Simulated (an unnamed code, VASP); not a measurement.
# SiTe2: VASP beside the unnamed code

One calculation is typed for both programs; each brings its own data sets. How far apart do they land? The cell is generated by rule, not measured, and may not be a known phase. The cell is taken from a series of runs on this material, whose earlier steps may have relaxed, scaled, displaced or heated it; both programs get it as it stands.

Program: the unnamed code. Level of theory: plane waves, with VASP 6.6.1 beside it; r2SCAN. Results are calculated unless marked as measured.

The structure was built from a prototype and need not be the compound's stable phase.

## Step 1: Starting point

Symmetry: Pnnm, No. 58, orthorhombic system. Conventional cell: a = 6.484 Å, b = 6.484 Å, c = 4.022 Å, α = 90.00°, β = 90.00°, γ = 90.00°. Si has 6 Te at 2.71 to 2.77 Å nearest. Nearest to Te lie 3 Si at 2.71 to 2.77 Å. Farther neighbours and most contacts between anions are not listed.

Coordinates:

```xyz
6
Lattice="6.4836 0.0000 0.0000 0.0000 6.4836 0.0000 0.0000 0.0000 4.0219" Properties=species:S:1:pos:R:3 pbc="T T T"
Si    0.0000    0.0000    0.0000
Si    3.2418    3.2418    2.0109
Te    1.9864    1.9298    0.0000
Te    4.4972    4.5538    0.0000
Te    5.2282    1.3120    2.0109
Te    1.2554    5.1716    2.0109
```

## Step 2: VASP: single point, r2SCAN, pair 1

A single point takes one fixed geometry, so differences don't come from the geometry; what else differs is listed under the comparison.

Lines of VASP's logs that name or quote its potential files are left out.

INCAR

```
SYSTEM = SiTe2
PREC = Accurate
ENCUT = 550
EDIFF = 1E-06
NELM = 120
ISMEAR = 1
SIGMA = 0.2
LREAL = .FALSE.
ALGO = Normal
METAGGA = R2SCAN
LASPH = .TRUE.
NBANDS = 22
LORBIT = 11
LWAVE = .FALSE.
LCHARG = .FALSE.
ISIF = 2
GGA_COMPAT = .FALSE.
LMIXTAU = .TRUE.
KPAR = 2
```

POSCAR

```
SiTe2
1.0
    6.4836180842      0.0000000000      0.0000000000
    0.0000000000      6.4836180842      0.0000000000
    0.0000000000      0.0000000000      4.0218749053
Si Te
2 4
Direct
    0.0000000000      0.0000000000      0.0000000000
    0.5000000000      0.5000000000      0.5000000000
    0.3063694909      0.2976446491      0.0000000000
    0.6936305091      0.7023553509      0.0000000000
    0.8063694909      0.2023553509      0.5000000000
    0.1936305091      0.7976446491      0.5000000000
```

KPOINTS

```
Automatic mesh
0
Gamma
6 6 12
0 0 0
```

The projector-augmented-wave data sets are Si and Te (PBE family, release 64).

Launch:

```
> mpirun -np 2 vasp_std
```

Numbers of over 12 decimals in the logs are rounded to 6 here.

Log:

```text
[banner, memory and clock lines left out]
running    2 mpi-ranks, on    1 nodes
 distrk:  each k-point on    1 cores,    2 groups
 distr:  one band on    1 cores,    1 groups

 POSCAR found type information on POSCAR SiTe
 POSCAR found :  2 types and       6 ions
|                                                                             |
|               ----> ADVICE to this user running VASP <----                  |
|                                                                             |
|     You enforced a specific xc type in the INCAR file but a different       |
|     [... a line on the potential file left out ...]
|     I HOPE YOU KNOW WHAT YOU ARE DOING!                                     |
|                                                                             |

 LDA part: xc-table for (None), standard interpolation
 POSCAR, INCAR and KPOINTS ok, starting setup
 FFT: planning ... GRIDC
 FFT: planning ... GRID_SOFT
 FFT: planning ... GRID
 WAVECAR not read
 entering main loop
       N       E                     dE             d eps       ncg     rms          rms(c)
DAV:   1     0.424137676738E+02    0.42414E+02   -0.12586E+04  4928   0.126E+03
DAV:   2    -0.111798266941E+03   -0.15421E+03   -0.14753E+03  6420   0.181E+02
DAV:   3    -0.122384715977E+03   -0.10586E+02   -0.10210E+02  6100   0.490E+01
DAV:   4    -0.122622736666E+03   -0.23802E+00   -0.23713E+00  6082   0.853E+00
DAV:   5    -0.122629853197E+03   -0.71165E-02   -0.71142E-02  6668   0.152E+00    0.109E+01
DAV:   6    -0.119010718202E+03    0.36191E+01   -0.31432E-01  5450   0.447E+00    0.782E+00
DAV:   7    -0.115505440782E+03    0.35053E+01   -0.19712E+00  5888   0.721E+00    0.413E+00
DAV:   8    -0.117101534729E+03   -0.15961E+01   -0.41018E-01  5408   0.435E+00    0.837E-01
DAV:   9    -0.117488319954E+03   -0.38679E+00   -0.14487E-01  5846   0.258E+00    0.707E-01
DAV:  10    -0.117567095279E+03   -0.78775E-01   -0.77502E-02  5252   0.235E+00    0.258E-01
DAV:  11    -0.117570285365E+03   -0.31901E-02   -0.10349E-02  5396   0.764E-01    0.253E-01
DAV:  12    -0.117566904918E+03    0.33804E-02   -0.54733E-03  5696   0.553E-01    0.183E-01
DAV:  13    -0.117571060837E+03   -0.41559E-02   -0.10935E-03  5696   0.246E-01    0.105E-01
DAV:  14    -0.117574735408E+03   -0.36746E-02   -0.18233E-03  5396   0.347E-01    0.468E-02
DAV:  15    -0.117574749466E+03   -0.14059E-04   -0.61458E-05  6048   0.478E-02    0.429E-02
DAV:  16    -0.117574772675E+03   -0.23208E-04   -0.23260E-05  5566   0.415E-02    0.206E-02
DAV:  17    -0.117574801121E+03   -0.28446E-04   -0.14078E-05  5564   0.310E-02    0.167E-02
DAV:  18    -0.117574825470E+03   -0.24349E-04   -0.86358E-06  5378   0.281E-02    0.126E-02
DAV:  19    -0.117574826808E+03   -0.13379E-05   -0.87470E-07  2968   0.851E-03    0.848E-03
DAV:  20    -0.117574826868E+03   -0.60239E-07   -0.17906E-07  2746   0.330E-03
   1 F= -.11757483E+03 E0= -.11757499E+03  d E =0.486199E-03
```

Parts of OUTCAR (step 2):

```text
ion  position               nearest neighbor table
   1  0.000  0.000  0.000-   5 2.71   6 2.71   5 2.71   6 2.71   3 2.77   4 2.77
   2  0.500  0.500  0.500-   3 2.71   4 2.71   3 2.71   4 2.71   5 2.77   6 2.77
   3  0.306  0.298  0.000-   2 2.71   2 2.71   1 2.77   4 3.63
   4  0.694  0.702  0.000-   2 2.71   2 2.71   1 2.77   3 3.63
   5  0.806  0.202  0.500-   1 2.71   1 2.71   2 2.77   6 3.63
   6  0.194  0.798  0.500-   1 2.71   1 2.71   2 2.77   5 3.63

  LATTYP: Found a simple tetragonal cell.
 ALAT       =     6.4836180842
 C/A-ratio  =     0.6203133579

 Subroutine GETGRP returns: Found  8 space group operations
 (whereof  4 operations were pure point group operations)

The static configuration has the point symmetry C_2h.
 The point group associated with its full space group is D_2h.

 Found    112 irreducible k-points:

   k-points           NKPTS =    112   k-points in BZ     NKDIM =    112   number of bands    NBANDS=     22

   dimension x,y,z NGX =    50 NGY =   50 NGZ =   32
   dimension x,y,z NGXF=   100 NGYF=  100 NGZF=   64

   ENCUT  =  550.0 eV  40.42 Ry    6.36 a.u.  12.40 12.40  7.69*2*pi/ulx,y,z

   NELECT =      32.0000    total number of electrons

 k-points in reciprocal lattice and weights: Automatic mesh
   0.00000000  0.00000000  0.00000000       0.002
   0.16666667  0.00000000  0.00000000       0.005
   0.00000000  0.16666667  0.00000000       0.005
   0.33333333  0.00000000  0.00000000       0.005
   0.00000000  0.33333333  0.00000000       0.005
   0.50000000  0.00000000  0.00000000       0.002
   0.00000000  0.50000000  0.00000000       0.002
   0.16666667  0.16666667  0.00000000       0.009
   0.33333333  0.16666667  0.00000000       0.009
[...]
-0.33333333  0.50000000  0.50000000       0.005
   0.50000000  0.50000000  0.50000000       0.002

 average (electrostatic) potential at core
       1 -87.5340       2 -87.5340       3 -93.3287       4 -93.3287       5 -93.3287
       6 -93.3287

 E-fermi :   5.9960

 k-point     1 :       0.0000    0.0000    0.0000
  band No.  band energies     occupation
    ...
     11       3.8867      2.00000
     12       4.5141      2.00000
     13       4.9762      2.00000
     14       5.0214      2.00000
     15       6.0362      0.66793
     16       6.1316      0.09615
     17       6.4654     -0.00447
     18       6.9261     -0.00000
     19       8.0961     -0.00000
     20       8.1080     -0.00000
    ...

 k-point     2 :       0.1667    0.0000    0.0000
  band No.  band energies     occupation
    ...
     12       4.2614      2.00000
     13       5.0253      2.00000
     14       5.1618      2.00000
     15       5.8364      1.97921
     16       6.0327      0.69542
     17       6.4959     -0.00233
     18       6.6615     -0.00003
     19       8.0777     -0.00000
     20       8.3599     -0.00000
     21       8.9689     -0.00000
    ...

 k-point     3 :       0.0000    0.1667    0.0000
  band No.  band energies     occupation
    ...
     11       3.6441      2.00000
     12       4.2567      2.00000
     13       5.0659      2.00000
     14       5.1242      2.00000
     15       5.7992      2.04684
     16       6.1300      0.10212
     17       6.4875     -0.00280
     18       6.6670     -0.00002
     19       8.0541     -0.00000
     20       8.3285     -0.00000
    ...

  Total       -0.0145957      0.0222266      0.0195046     -0.0000000      0.0000000      0.0000000
  in kB       -0.1383157      0.2106298      0.1848352     -0.0000000      0.0000000      0.0000000
  external PRESSURE =       0.0857164 kB  Pullay stress =       0.0000000 kB

  energy-cutoff  :      550.00
  volume of cell :      169.07
      direct lattice vectors                 reciprocal lattice vectors
     6.483618084  0.000000000  0.000000000     0.154234871  0.000000000  0.000000000
     0.000000000  6.483618084  0.000000000     0.000000000  0.154234871  0.000000000
     0.000000000  0.000000000  4.021874905     0.000000000  0.000000000  0.248640254

 POSITION                                       TOTAL-FORCE (eV/Angst)
 -----------------------------------------------------------------------------------
      0.00000      0.00000      0.00000         0.000000      0.000000      0.000000
      3.24181      3.24181      2.01094         0.000000      0.000000      0.000000
      1.98638      1.92981      0.00000         0.020689     -0.029254      0.000000
      4.49724      4.55380      0.00000        -0.020689      0.029254     -0.000000
      5.22819      1.31199      2.01094         0.020689      0.029254      0.000000
      1.25543      5.17162      2.01094        -0.020689     -0.029254     -0.000000
 -----------------------------------------------------------------------------------
    total drift:                               -0.000000      0.000000     -0.000000

  FREE ENERGIE OF THE ION-ELECTRON SYSTEM (eV)
  ---------------------------------------------------
  free  energy   TOTEN  =      -117.5748268680 eV

  energy  without entropy=     -117.5753130673  energy(sigma->0) =     -117.57498893

 total charge
# of ion       s       p       d       tot
------------------------------------------
    1        0.788   0.698   0.000   1.486
    2        0.788   0.698   0.000   1.486
    3        1.398   1.962   0.041   3.401
    4        1.398   1.962   0.041   3.401
    5        1.398   1.962   0.041   3.401
    6        1.398   1.962   0.041   3.401
--------------------------------------------------
tot          7.167   9.245   0.164  16.575

[... 3 further parts left out ...]
```

The run ends at a pressure of 0.01 GPa, with forces up to 0.036 eV/Å.

## Step 3: unnamed code: single point, r2SCAN, pair 1

The unnamed code runs on its default PAW (the set named soft_2) files.

The same cell, functional, mesh and smearing now go to the unnamed code, which takes its cutoff from its data sets.

input.yaml

```yaml
crystal:
  lattice:
    - [6.4836180842, 0.0, 0.0]
    - [0.0, 6.4836180842, 0.0]
    - [0.0, 0.0, 4.0218749053]
  atoms:
    - { symbol: Si, position: [0.0, 0.0, 0.0] }
    - { symbol: Si, position: [0.5, 0.5, 0.5] }
    - { symbol: Te, position: [0.3063694909, 0.2976446491, 0.0] }
    - { symbol: Te, position: [0.6936305091, 0.7023553509, 0.0] }
    - { symbol: Te, position: [0.8063694909, 0.2023553509, 0.5] }
    - { symbol: Te, position: [0.1936305091, 0.7976446491, 0.5] }
kpoints:
  mp_grid: { grid: [6, 6, 12] }
hamiltonian:
  xc: r2scan
scf:
  occupations: { method: methfessel_paxton, width: 0.2 }
output:
  forces: true
  stress: true
  eigenvalues: true
```

Launch:

```
> dft run input.yaml --threads 8 --pin off --max-ram 14336MiB --backend cpu --events-out ev --progress --plain --runs-dir out
```

Log:

```text
Engine: dft, aarch64-unknown-linux-gnu
Pseudopotentials: kind: paw
Pseudopotential: Si, paw, valence charge 4, recommended cutoff 500 eV (meta_gga), Si.paw
Pseudopotential: Te, paw, valence charge 16, recommended cutoff 500 eV (meta_gga), Te.paw
Functional definition: r2SCAN
  parameter k0 = 0.174
  parameter k1 = 0.065
  parameter a1 = 4.9479
  exchange = r2scan_x(k0 = k0, k1 = k1, a1 = a1)
  correlation = r2scan_c
Crystal: 6 atoms, lattice volume = 169.069 Å³
Basis set: ecut = 500 eV, 4307 PW (Γ), exchange–correlation on 192×192×120 points (64 copies of the dense FFT grid, shifted against one another)
Bands: 44, of which v1, the nominal top of the filled ones, is band 36 counted from 1 (35 counted from 0)
Symmetry: 8 space group operations
Space group: Pnnm (ITA 58), of the structure as read, at distance tolerance 5.5e-5 Å
k-points: 112 of 432
Non-local potential: Si, projectors of the file, l = 0: 2, l = 1: 2, l = 2: 2
Non-local potential: Te, projectors of the file, l = 0: 2, l = 1: 2, l = 2: 2, l = 3: 2
PAW form: soft (Blöchl's): semilocal exchange-correlation on the pseudo side does not see the compensation charge
PAW frozen core: Si, regenerated for the run's functional (the file was generated under x = pbe(κ = 0.804, μ = 0.219515), c = pbe(β = 0.066725))
PAW frozen core: Te, regenerated for the run's functional (the file was generated under x = pbe(κ = 0.804, μ = 0.219515), c = pbe(β = 0.066725))
PAW one-centre angular grid: Si, 302 points (default); XC on 160 Gauss nodes
PAW one-centre angular grid: Te, 590 points (default); XC on 160 Gauss nodes
Initial density: superposition of atomic densities (neutral atoms: chi_scale 0, normalization atom), corrected by the library's trained network
Initial wavefunctions: pseudopotential atomic-orbital guess
Functional: x = r2scan, c = r2scan; τ floored in thin density (d = 2e-4 eV/Å³)
SCF iter   1: F=—  HF=-29255.772279 eV  |F-HF|=—  |Δ(HF+E_count)|=         —  Δρ=5.03e-3  dr2=8.20e-2  dr2_τ=8.04e-3  ethr=1.77e-3  ⟨swp⟩=7.3  Hψ=20775  notcnv=0
preconditioner: auto → Kerker (q_TF=auto, 2.366 Å⁻¹)  [metal: Δε(μ)=0.024 eV  Ē_g=8.739 eV  σ=0.200 eV  W_gap=0.10  n_scr=38 (ndim 8)  ℏωp=16.2 eV  f_vac=0.002  D(μ)=3.34/eV (n_scr^D=18)]
SCF iter   2: F=—  HF=-29255.810477 eV  |F-HF|=—  |Δ(HF+E_count)|=   3.82e-2  S|Δr|=    0.00e0  Δρ=3.06e-3  dr2=2.72e-2  dr2_τ=1.04e-4  ethr=1.14e-4  ⟨swp⟩=2.0  Hψ=7027  notcnv=0
SCF iter   3: F=—  HF=-29255.805919 eV  |F-HF|=—  |Δ(HF+E_count)|=   4.56e-3  S|Δr|=    0.00e0  Δρ=5.40e-4  dr2=4.92e-4  dr2_τ=1.25e-5  ethr=3.77e-5  ⟨swp⟩=2.0  Hψ=5945  notcnv=0
SCF iter   4: F=—  HF=-29255.805985 eV  |F-HF|=—  |Δ(HF+E_count)|=   6.52e-5  S|Δr|=    0.00e0  Δρ=2.33e-4  dr2=1.62e-4  dr2_τ=9.28e-7  ethr=6.83e-7  ⟨swp⟩=3.0  Hψ=9861  notcnv=0
SCF iter   5: F=—  HF=-29255.805998 eV  |F-HF|=—  |Δ(HF+E_count)|=   1.29e-5  S|Δr|=    0.00e0  Δρ=8.53e-5  dr2=3.47e-5  dr2_τ=2.01e-7  ethr=2.25e-7  ⟨swp⟩=2.1  Hψ=5624  notcnv=0
SCF iter   6: F=—  HF=-29255.806026 eV  |F-HF|=—  |Δ(HF+E_count)|=   2.88e-5  S|Δr|=    0.00e0  Δρ=2.99e-5  dr2=3.48e-6  dr2_τ=1.64e-8  ethr=4.82e-8  ⟨swp⟩=2.0  Hψ=6352  notcnv=0
SCF iter   7: F=—  HF=-29255.806027 eV  |F-HF|=—  |Δ(HF+E_count)|=   6.24e-7  S|Δr|=    0.00e0  Δρ=9.30e-6  dr2=1.69e-7  dr2_τ=2.78e-9  ethr=4.84e-9  ⟨swp⟩=2.0  Hψ=6454  notcnv=0
SCF iter   8: F=-29255.806027 eV  HF=-29255.806027 eV  |F-HF|=2.68e-9  |Δ(HF+E_count)|=   3.06e-8  S|Δr|=    0.00e0  Δρ=2.86e-6  dr2=1.48e-8  dr2_τ=5.52e-10  ethr=1.39e-10  ⟨swp⟩=11.3  Hψ=21213  notcnv=0
SCF 1 converged in 8 iterations: F = -29255.806027 eV  dr2 = 1.48e-8
  greatest PAW one-centre occupation: 0.997 electrons in one spin orbital (limit 2), on the Te atom at site 3 (counted from 0), in its partial waves of l = 2
SCF converged after 8 iterations
Stability not checked: this state was not tested for a lower state beside it, because cold or Methfessel-Paxton smearing, or corrected tetrahedra, fill the levels in a way that the test cannot read (fill_not_monotonic; see scf.lower_state_search)
Free energy (F): -29255.806027 eV
Harris-Foulkes:  -29255.806027 eV  (|F-HF|=2.68e-9)
Internal energy: -29255.806508 eV  (E = F + TS)
E sigma→0 (E₀):  -29255.806147 eV
Entropy (-TS):   0.000481 eV (0.080 meV/atom)
Fermi energy:    8.345736 eV
--- Per-component energies (eV) ---
  E_band       = -1083.779300
  E_kinetic    = 800.996018
  E_local      = -5256.880303  (includes V_loc(G=0)·N_el)
  E_nonlocal   = -1193.903076
  E_hartree    = 3325.155745
  E_xc         = -562.323240
  E_vxc        = -544.819891  (∫ρ·V_xc dr)
  E_paw        = -19784.266261  (= ΣΔE_a)
  E_vpaw       = -1570.828254  (= ΣTr[D̂ρ^β])
  E_aug_tail   = -0.000147  (compensation charges beyond the density's cutoff)
  E_vtau       = 31.344879  (kinetic-family band-sum trace: ∫τ·v_τ [+ j·A + Jᵃ·Aᵃ] dr)
  E_ewald      = -6585.571799
  E_core_change = 0.986556  (= ΣΔE_core)
  E_smearing   = 0.000481  (= −TS)
  E_closure    = -0.000000  (closes the sum)
  Σ components = -29255.806027   (vs F -29255.806027, Δ=0.00e0)
--- Forces (eV/Å), atoms counted from 1 ---
  atom   1  Si     0.00000000     0.00000000     0.00000000
  atom   2  Si     0.00000000     0.00000000     0.00000000
  atom   3  Te     0.02476435    -0.02591978     0.00000000
  atom   4  Te    -0.02476435     0.02591978     0.00000000
  atom   5  Te     0.02476435     0.02591978     0.00000000
  atom   6  Te    -0.02476435    -0.02591978     0.00000000
  max |Σ_I F_I| component: 3.47e-18 eV/Å
--- Stress (GPa, compression-positive) ---
       -0.033062       0.000000       0.000000
        0.000000      -0.003562       0.000000
        0.000000       0.000000      -0.019810
  P = ⅓ Tr σ = -0.0188 GPa (-0.188 kbar)
--- Band table (eV; the first three rows and the last of 112) ---
  k-point 0: bands = [... 32 lower, 7.3263, 7.3716, 8.3841, 8.4803, 8.8185, 9.2729, 10.4488, 10.4615, ... 4 higher]
  k-point 1: bands = [... 32 lower, 6.8567, 7.7177, 8.4594, 8.5266, 9.1695, 9.2358, 10.7719, 10.7776, ... 4 higher]
  k-point 2: bands = [... 32 lower, 5.9488, 8.3119, 8.3311, 8.4079, 8.8588, 10.1910, 11.1116, 11.3651, ... 4 higher]
  k-point 111: bands = [... 32 lower, 7.1867, 7.1867, 7.6312, 7.6312, 8.2145, 8.2145, 11.8484, 11.8484, ... 4 higher]
```

Elapsed: 21 s, on 8 threads of Arm Neoverse N1, shared host; peak memory 1.5 GiB.

The run ends at a pressure of -0.02 GPa, with forces up to 0.036 eV/Å.

## Step 4: Comparison

Known differences besides the potentials themselves: VASP keeps PBE cores, the unnamed code makes them for the functional; the data sets hold 72 valence electrons in the unnamed code (on its default PAW (the set named soft_2) files) and 32 in VASP; the cutoff is 500 eV in the unnamed code and 550 eV in VASP. Total energies have different zeros and are not compared.

Both answers:

| quantity | unnamed code | VASP | difference |
| --- | --- | --- | --- |
| pressure (GPa) | -0.02 | 0.01 | -0.03 |

The largest component of a force difference here is 4 meV/Å.

(Continued in part 2 of 2.)

[Lines on the potential files, build, host, timing and source positions are cut from VASP's logs without a mark.]

[Logs are printed without paths, hosts, clocks, repeated set-up lines and the standing remarks that a program may print on its own settings, such as how far it seeks lower states.]

[Hosts, paths, dates, database ids (printed as entryN), source tags and the programs' standing remarks are cut or masked in the printed files.]

[VASP runs that did not converge can be left out without a line of their own.]
